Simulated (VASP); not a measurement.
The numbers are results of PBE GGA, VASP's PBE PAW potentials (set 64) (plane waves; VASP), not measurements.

A VASP calculation is set up with these files.

File POSCAR:
```
Al
3.949840
  0.0000000000   0.5000000000   0.5000000000
  0.5000000000   0.0000000000   0.5000000000
  0.5000000000   0.5000000000   0.0000000000
Al
1
Direct
  0.0000000000   0.0000000000   0.0000000000
```

### KPOINTS
```
K-points
0
G
10 10 10
0 0 0
```

### INCAR
```
! general
SYSTEM  =  Al
PREC    =  Accurate
ENCUT   =  300
LREAL   =  .False.
LASPH   =  .True.

! electronic loop
EDIFF   =  1E-6
NELM    =  100
ALGO    =  Normal

! smearing
ISMEAR  =  -1
SIGMA   =  0.1

! functional
GGA     =  PE

! ions
ISIF    =  2

! output
LWAVE   =  .False.
LCHARG  =  .False.
```

POTCAR, in this order: Al (PBE.64 set). Program: vasp_std.

Output

OSZICAR:
```
       N       E                     dE             d eps       ncg     rms          rms(c)
DAV:   1    -0.299312381421E+01   -0.29931E+01   -0.61079E+02   610   0.181E+02
DAV:   2    -0.373513139077E+01   -0.74201E+00   -0.71155E+00   670   0.200E+01
DAV:   3    -0.373897170767E+01   -0.38403E-02   -0.38324E-02   595   0.142E+00
DAV:   4    -0.373897830578E+01   -0.65981E-05   -0.65976E-05   635   0.591E-02
DAV:   5    -0.373897833539E+01   -0.29610E-07   -0.29783E-07   630   0.303E-03    0.148E+00
DAV:   6    -0.372480751483E+01    0.14171E-01   -0.13468E-03   545   0.251E-01    0.860E-01
DAV:   7    -0.371444230185E+01    0.10365E-01   -0.41874E-03   550   0.417E-01    0.169E-01
DAV:   8    -0.371443814323E+01    0.41586E-05   -0.20646E-05   600   0.474E-02    0.273E-02
DAV:   9    -0.371443606142E+01    0.20818E-05   -0.10776E-06   525   0.704E-03    0.737E-04
DAV:  10    -0.371443588871E+01    0.17270E-06   -0.50626E-09   305   0.759E-04
   1 F= -.37144359E+01 E0= -.37052580E+01  d E =-.183558E-01
```

File OUTCAR:
```
------------------------ aborting loop because EDIFF is reached ----------------------------------------
  FORCE on cell =-STRESS in cart. coord.  units (eV):
  Direction    XX          YY          ZZ          XY          YZ          ZX
  --------------------------------------------------------------------------------------
  Total        0.5691173      0.5691173      0.5691173     -0.0000000      0.0000000     -0.0000000
  in kB       59.1880245     59.1880245     59.1880245     -0.0000000      0.0000000     -0.0000000
  external PRESSURE =      59.1880245 kB  Pullay stress =       0.0000000 kB
  volume of cell :       15.41
      direct lattice vectors                 reciprocal lattice vectors
     0.000000000  1.974920000  1.974920000    -0.253174812  0.253174812  0.253174812
     1.974920000  0.000000000  1.974920000     0.253174812 -0.253174812  0.253174812
     1.974920000  1.974920000  0.000000000     0.253174812  0.253174812 -0.253174812
 POSITION                                       TOTAL-FORCE (eV/Angst)
 -----------------------------------------------------------------------------------
      0.00000      0.00000      0.00000         0.000000      0.000000      0.000000
 -----------------------------------------------------------------------------------
    total drift:                                0.000000      0.000000     -0.000000
  FREE ENERGIE OF THE ION-ELECTRON SYSTEM (eV)
  ---------------------------------------------------
  free  energy   TOTEN  =        -3.7144358887 eV

  energy  without entropy=       -3.6960800411  energy(sigma->0) =       -3.70525796
```
(Selected blocks of OUTCAR.)

OUTCAR:
```
 val. band max:        8.7850301225   @ k =  -0.4000   0.4000   0.1000

 cond. band min:       8.9076947649   @ k =  -0.4000   0.4000   0.0000


 Fermi energy:         8.8385884515

 k-point     1 :       0.0000    0.0000    0.0000
  band No.  band energies     occupation
      1      -2.8821      2.00000
      2      21.7835      0.00000
      3      21.7835      0.00000
      4      21.7835      0.00000
      5      23.7702      0.00000

 k-point     2 :       0.1000    0.0000    0.0000
  band No.  band energies     occupation
      1      -2.5978      2.00000
      2      18.4498      0.00000
      3      21.1369      0.00000
      4      21.1369      0.00000
      5      24.2580      0.00000

 k-point     3 :       0.2000    0.0000    0.0000
  band No.  band energies     occupation
      1      -1.7486      2.00000
      2      14.2950      0.00000
      3      20.3929      0.00000
      4      20.3929      0.00000
      5      23.9048      0.00000

 k-point     4 :       0.3000    0.0000    0.0000
  band No.  band energies     occupation
      1      -0.3450      2.00000
      2      10.4467      0.00000
      3      20.0392      0.00000
      4      20.0392      0.00000
      5      23.2897      0.00000

 k-point     5 :       0.4000    0.0000    0.0000
  band No.  band energies     occupation
      1       1.5949      2.00000
      2       7.0277      2.00000
      3      20.1358      0.00000
      4      20.1358      0.00000
      5      21.7920      0.00000

 k-point     6 :       0.5000    0.0000    0.0000
  band No.  band energies     occupation
      1       3.8662      2.00000
      2       4.2623      2.00000
      3      20.5514      0.00000
      4      20.5514      0.00000
      5      20.8991      0.00000

 k-point     7 :       0.1000    0.1000    0.0000
  band No.  band energies     occupation
      1      -2.5032      2.00000
      2      19.7195      0.00000
      3      19.7195      0.00000
...
```

The structure comes from a computed database's Al entry; how it stands against other phases isn't given here. The cell was not relaxed at this level: the POSCAR above holds the entry's lattice scaled by 0.98, so its volume is 5.9 % below the entry's. Al is a metal, and the gap between the printed band edges comes only from the finite k-mesh.
